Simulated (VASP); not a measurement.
**FeBiO$_{3}$ (space group R3c): computed properties**

Level of theory: PBE GGA with D3 dispersion (Becke-Johnson damping), VASP's PBE PAW potentials (set 64) (plane waves; VASP).

```json
{
 "space_group": "R3c (161)",
 "cell": "a = b = 5.521 Å, c = 13.588 Å, α = β = 90.00°, γ = 120.00°",
 "volume_per_atom": "11.96 Å³/atom",
 "band gap (over mesh and band path)": "none (metal, semimetal or under 0.01 eV)",
 "cell_moment": "7.17 μB per 10-atom primitive cell (ferromagnetic)",
 "density": "8.69 g/cm³"
}
```

```yaml
crystal:
  lattice:
    - [2.76070, 1.59389, 4.52924]
    - [-2.76070, 1.59389, 4.52924]
    - [0.00000, -3.18778, 4.52924]
  atoms:
    - { symbol: Bi, position: [0.99353, 0.99353, 0.99353] }
    - { symbol: Bi, position: [0.49353, 0.49353, 0.49353] }
    - { symbol: Fe, position: [0.21728, 0.21728, 0.21728], spin: 3.1 }
    - { symbol: Fe, position: [0.71728, 0.71728, 0.71728], spin: 3.1 }
    - { symbol: O, position: [0.39725, 0.53063, 0.94641], spin: 0.1 }
    - { symbol: O, position: [0.94641, 0.39725, 0.53063], spin: 0.1 }
    - { symbol: O, position: [0.53063, 0.94641, 0.39725], spin: 0.1 }
    - { symbol: O, position: [0.44641, 0.03063, 0.89725], spin: 0.1 }
    - { symbol: O, position: [0.03063, 0.89725, 0.44641], spin: 0.1 }
    - { symbol: O, position: [0.89725, 0.44641, 0.03063], spin: 0.1 }
```

The moments were started parallel and stayed so, and other spin orders were not tried in this run. Real BiFeO$_{3}$ is an antiferromagnetic insulator with high-spin Fe$^{3+}$, so the missing gap, the moments and the relaxed cell above describe a ferromagnetic metallic state, not the ground state. Unless said otherwise, spin-orbit coupling is left out, though it shifts the bands of the heavy elements here.

The structure comes from a measured FeBiO3 entry (R3c) of the Crystallography Open Database, whose conditions weren't checked. It was relaxed first. Symmetry was kept, so distortions that lower it aren't found.
